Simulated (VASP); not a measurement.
Level of theory: PBE GGA, VASP's PBE PAW potentials (set 64) (plane waves; VASP).

Input for VASP

File KPOINTS:
```
Regular mesh
0
gamma
 6 6 6
0 0 0
```

POSCAR:
```
CsCl
1
    4.2090081579    -0.0000000000     0.0000000000
    0.0000000000     4.2090081579     0.0000000000
   -0.0000000000     0.0000000000     4.2090081579
Cs Cl
1 1
Direct
  0.0000000000   0.0000000000   0.0000000000
  0.5000000000   0.5000000000   0.5356378497
```

**INCAR**
```
ALGO = Normal
EDIFF = 1E-7
ENCUT = 480
GGA = PE
ISIF = 2
ISMEAR = 0
LASPH = T
LCHARG = F
LMAXMIX = 4
LREAL = F
LWAVE = F
NELM = 100
PREC = Accurate
SIGMA = 0.05
SYSTEM = CsCl
```

POTCAR, in this order: Cs_sv Cl (PBE.64 set). Program: vasp_std.

The resulting files:

File OSZICAR:
```
       N       E                     dE             d eps       ncg     rms          rms(c)
DAV:   1     0.971930778545E+02    0.97193E+02   -0.64837E+03   960   0.106E+03
DAV:   2     0.526859492693E+00   -0.96666E+02   -0.90009E+02  1540   0.183E+02
DAV:   3    -0.688394225117E+01   -0.74108E+01   -0.73771E+01  1208   0.572E+01
DAV:   4    -0.697163281120E+01   -0.87691E-01   -0.87615E-01  1112   0.756E+00
DAV:   5    -0.697284241951E+01   -0.12096E-02   -0.12094E-02  1228   0.898E-01    0.233E+00
DAV:   6    -0.658143954804E+01    0.39140E+00   -0.66570E-01  1120   0.457E+00    0.179E+00
DAV:   7    -0.653344579397E+01    0.47994E-01   -0.20279E-01  1324   0.250E+00    0.106E+00
DAV:   8    -0.653409183959E+01   -0.64605E-03   -0.16497E-02  1160   0.981E-01    0.146E-01
DAV:   9    -0.653461322884E+01   -0.52139E-03   -0.41272E-03  1244   0.406E-01    0.124E-01
DAV:  10    -0.653473776845E+01   -0.12454E-03   -0.38438E-04  1136   0.156E-01    0.162E-02
DAV:  11    -0.653475403764E+01   -0.16269E-04   -0.33391E-05  1288   0.422E-02    0.628E-03
DAV:  12    -0.653475414077E+01   -0.10312E-06   -0.10101E-05  1156   0.203E-02    0.306E-03
DAV:  13    -0.653475396074E+01    0.18003E-06   -0.42720E-07  1212   0.482E-03    0.126E-03
DAV:  14    -0.653475400721E+01   -0.46472E-07   -0.17263E-07   952   0.249E-03
   1 F= -.65347540E+01 E0= -.65347540E+01  d E =-.310617E-16
```

**OUTCAR**
```
------------------------ aborting loop because EDIFF is reached ----------------------------------------
  FORCE on cell =-STRESS in cart. coord.  units (eV):
  Direction    XX          YY          ZZ          XY          YZ          ZX
  --------------------------------------------------------------------------------------
  Total        0.0349890      0.0349890      0.0246461      0.0000000      0.0000000      0.0000000
  in kB        0.7518016      0.7518016      0.5295656      0.0000000      0.0000000      0.0000000
  external PRESSURE =       0.6777229 kB  Pullay stress =       0.0000000 kB
  volume of cell :       74.57
      direct lattice vectors                 reciprocal lattice vectors
     4.209008158  0.000000000  0.000000000     0.237585664  0.000000000  0.000000000
     0.000000000  4.209008158  0.000000000     0.000000000  0.237585664  0.000000000
     0.000000000  0.000000000  4.209008158     0.000000000  0.000000000  0.237585664
 POSITION                                       TOTAL-FORCE (eV/Angst)
 -----------------------------------------------------------------------------------
      0.00000      0.00000      0.00000         0.000000     -0.000000      0.086746
      2.10450      2.10450      2.25450        -0.000000      0.000000     -0.086746
 -----------------------------------------------------------------------------------
    total drift:                                0.000000      0.000000      0.000240
  FREE ENERGIE OF THE ION-ELECTRON SYSTEM (eV)
  ---------------------------------------------------
  free  energy   TOTEN  =        -6.5347540072 eV

  energy  without entropy=       -6.5347540072  energy(sigma->0) =       -6.53475401
```
(Selected blocks of OUTCAR.)

OUTCAR:
```
 val. band max:       -0.6320321848   @ k =   0.0000   0.0000   0.0000

 cond. band min:       4.3605788031   @ k =   0.0000   0.0000   0.0000


 Fermi energy:        -0.3590658892

 k-point     1 :       0.0000    0.0000    0.0000
  band No.  band energies     occupation
      1     -20.0927      2.00000
      2     -12.7315      2.00000
      3      -6.6216      2.00000
      4      -6.6216      2.00000
      5      -6.6186      2.00000
      6      -0.6430      2.00000
      7      -0.6320      2.00000
      8      -0.6320      2.00000
      9       4.3606      0.00000
     10       4.8104      0.00000
     11       4.8553      0.00000
     12       9.1751      0.00000

 k-point     2 :       0.1667    0.0000    0.0000
  band No.  band energies     occupation
      1     -20.0771      2.00000
      2     -12.7374      2.00000
      3      -6.7509      2.00000
      4      -6.5939      2.00000
      5      -6.5921      2.00000
      6      -0.9410      2.00000
      7      -0.6803      2.00000
      8      -0.6784      2.00000
      9       4.9387      0.00000
     10       5.0083      0.00000
     11       5.4103      0.00000
     12       8.9597      0.00000

 k-point     3 :       0.0000    0.0000    0.1667
  band No.  band energies     occupation
      1     -20.0772      2.00000
      2     -12.7366      2.00000
      3      -6.7497      2.00000
      4      -6.5945      2.00000
      5      -6.5945      2.00000
      6      -0.9473      2.00000
      7      -0.6759      2.00000
      8      -0.6759      2.00000
      9       4.9421      0.00000
     10       4.9821      0.00000
     11       5.4449      0.00000
     12       8.9731      0.00000

 k-point     4 :       0.3333    0.0000    0.0000
  band No.  band energies     occupation
      1     -20.0454      2.00000
      2     -12.7512      2.00000
      3      -6.9838      2.00000
      4      -6.5399      2.00000
      5      -6.5371      2.00000
      6      -1.4509      2.00000
...
```

Unless said otherwise, spin-orbit coupling is left out, though it shifts the bands of the heavy elements here.

The compound is CsCl in the CsCl type structure. This cell was strained or had an atom moved on purpose.
